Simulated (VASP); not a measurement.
Calculation: PBE GGA, VASP's PBE PAW potentials (set 64) (plane waves; VASP).

VASP ran on this input.

POSCAR:
```
CrO2
1
    4.4532820000     0.0000000000     0.0000000000
    0.0000000000     4.4532820000     0.0000000000
    0.0000000000     0.0000000000     2.9430290000
Cr O
2 4
Direct
  0.0000000000   0.0000000000   0.5000000000
  0.5000000000   0.5000000000   0.0000000000
  0.1972600000   0.1972600000   0.0000000000
  0.8027400000   0.8027400000   0.0000000000
  0.3027400000   0.6972600000   0.5000000000
  0.6972600000   0.3027400000   0.5000000000
```

**KPOINTS**
```
Automatic mesh
0
Gamma
5 5 7
0 0 0
```

### INCAR
```
ALGO = Normal
EDIFF = 1E-6
EDIFFG = -0.01
ENCUT = 400
GGA = PE
IBRION = 2
ISIF = 3
ISMEAR = 0
ISPIN = 2
LASPH = T
LCHARG = F
LMAXMIX = 4
LORBIT = 11
LREAL = F
LWAVE = F
NELM = 100
NSW = 50
PREC = Accurate
SIGMA = 0.272
SYSTEM = CrO2
```

POTCAR, in this order: Cr_pv O (PBE.64 set). Program: vasp_std. The INCAR's line for the spin-polarised start is left out here.

At this cut-off the stress carries a Pulay error, which pulls relaxed volumes low. Energy and stress use the plane-wave basis of the starting cell. The run has a spin-polarised start. Other spin orders were not tried in this run.

**Question.** Predict the energy per atom (σ→0), cell moment, volume per atom, band gap (on the k-mesh).

**Answer.** 
| Quantity | Result |
|---|---|
| energy per atom (σ→0) | -8.414 eV/atom |
| cell moment | 4.00 μB |
| band gap (on the k-mesh) | none (metal, semimetal or under 0.01 eV) |
| volume per atom | 9.41 Å^3/atom |

### OSZICAR
```
...
   4 F= -.50512266E+02 E0= -.50481947E+02  d E =-.601966E-01  mag=     4.0000
       N       E                     dE             d eps       ncg     rms          rms(c)
DAV:   1    -0.505123612497E+02   -0.94934E-04   -0.23533E-02  2976   0.101E+00    0.858E-02
DAV:   2    -0.505123572862E+02    0.39635E-05   -0.76962E-04  3513   0.252E-01    0.705E-02
DAV:   3    -0.505123326812E+02    0.24605E-04   -0.96536E-05  3596   0.111E-01    0.362E-02
DAV:   4    -0.505123209716E+02    0.11710E-04   -0.42894E-05  3682   0.556E-02    0.237E-02
DAV:   5    -0.505123210939E+02   -0.12232E-06   -0.52334E-06  3367   0.157E-02
   5 F= -.50512321E+02 E0= -.50482023E+02  d E =-.553250E-04  mag=     4.0000
```

The structure comes from a computed database's CrO2 entry; how it stands against other phases isn't given here. This run relaxes it. Symmetry was kept, so distortions that lower it aren't found. The k-mesh is coarse (spacing up to 0.31 per Å, 2π included), so the numbers may not be converged in it. The run is one of a series of settings (EDIFFG = -0.01, IBRION = 2, ISIF = 3, NSW = 50 against the base run), some of them coarse on purpose.
